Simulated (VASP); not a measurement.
Data:

```xyz
4
Lattice="2.0980 -3.6339 0.0000 2.0980 3.6339 0.0000 0.0000 0.0000 6.8149" Properties=species:S:1:pos:R:3 pbc="T T T"
Cd     2.0980    -1.2113     3.4075
Cd     2.0980     1.2113     0.0000
S      2.0980    -1.2113     5.9766
S      2.0980     1.2113     2.5692
```

Level of theory: PBE GGA, VASP's PBE PAW potentials (set 64) (plane waves; VASP). Numerical set-up: 480 eV cut-off, 12×12×6 Γ-centred mesh, Gaussian smearing of 0.050 eV, potentials Cd S.

Each row applies one change to this cell, which was relaxed at other settings and keeps the small stress of the first row; at a fixed cut-off the stress holds a Pulay part, so it need not integrate to ΔE exactly. Stress is in GPa, positive when the cell is compressed; gaps are those on the k-mesh, and 0.00 means metallic.

```json
[
 {"change": "none", "ΔE (meV/atom)": "0.0", "σxx": "0.35", "σyy": "0.35", "σzz": "0.45", "largest shear component, with its sign (GPa)": "0.00", "gap (eV)": "1.12"},
 {"change": "shear strain γ_yz = +0.5 % with the ions relaxed", "ΔE (meV/atom)": "0.0", "σxx": "0.35", "σyy": "0.35", "σzz": "0.45", "largest shear component, with its sign (GPa)": "-0.07", "gap (eV)": "1.12"},
 {"change": "shear strain γ_yz = -0.5 % with the ions relaxed", "ΔE (meV/atom)": "0.0", "σxx": "0.35", "σyy": "0.35", "σzz": "0.45", "largest shear component, with its sign (GPa)": "0.07", "gap (eV)": "1.12"},
 {"change": "shear strain γ_yz = +1.0 % with the ions relaxed", "ΔE (meV/atom)": "0.1", "σxx": "0.35", "σyy": "0.35", "σzz": "0.45", "largest shear component, with its sign (GPa)": "-0.15", "gap (eV)": "1.11"},
 {"change": "shear strain γ_yz = -1.0 % with the ions relaxed", "ΔE (meV/atom)": "0.1", "σxx": "0.35", "σyy": "0.35", "σzz": "0.45", "largest shear component, with its sign (GPa)": "0.15", "gap (eV)": "1.11"},
 {"change": "shear strain γ_yz = +1.5 % with the ions relaxed", "ΔE (meV/atom)": "0.3", "σxx": "0.35", "σyy": "0.34", "σzz": "0.45", "largest shear component, with its sign (GPa)": "-0.22", "gap (eV)": "1.11"},
 {"change": "shear strain γ_yz = -1.5 % with the ions relaxed", "ΔE (meV/atom)": "0.3", "σxx": "0.35", "σyy": "0.34", "σzz": "0.45", "largest shear component, with its sign (GPa)": "0.22", "gap (eV)": "1.11"},
 {"change": "shear strain γ_yz = +2.0 % with the ions relaxed", "ΔE (meV/atom)": "0.5", "σxx": "0.36", "σyy": "0.33", "σzz": "0.45", "largest shear component, with its sign (GPa)": "-0.29", "gap (eV)": "1.10"},
 {"change": "shear strain γ_yz = -2.0 % with the ions relaxed", "ΔE (meV/atom)": "0.5", "σxx": "0.36", "σyy": "0.33", "σzz": "0.45", "largest shear component, with its sign (GPa)": "0.29", "gap (eV)": "1.10"},
 {"change": "shear strain γ_yz = +2.5 % with the ions relaxed", "ΔE (meV/atom)": "0.8", "σxx": "0.36", "σyy": "0.32", "σzz": "0.45", "largest shear component, with its sign (GPa)": "-0.37", "gap (eV)": "1.09"},
 {"change": "shear strain γ_yz = -2.5 % with the ions relaxed", "ΔE (meV/atom)": "0.8", "σxx": "0.36", "σyy": "0.32", "σzz": "0.45", "largest shear component, with its sign (GPa)": "0.37", "gap (eV)": "1.09"},
 {"change": "shear strain γ_yz = +3.0 % with the ions relaxed", "ΔE (meV/atom)": "1.1", "σxx": "0.36", "σyy": "0.32", "σzz": "0.45", "largest shear component, with its sign (GPa)": "-0.44", "gap (eV)": "1.08"},
 {"change": "shear strain γ_yz = -3.0 % with the ions relaxed", "ΔE (meV/atom)": "1.1", "σxx": "0.36", "σyy": "0.32", "σzz": "0.45", "largest shear component, with its sign (GPa)": "0.44", "gap (eV)": "1.08"}
]
```

Failed runs are left out, and for metals the shear rows, which the mesh's noise covers.

The compound is CdS in the wurtzite structure.
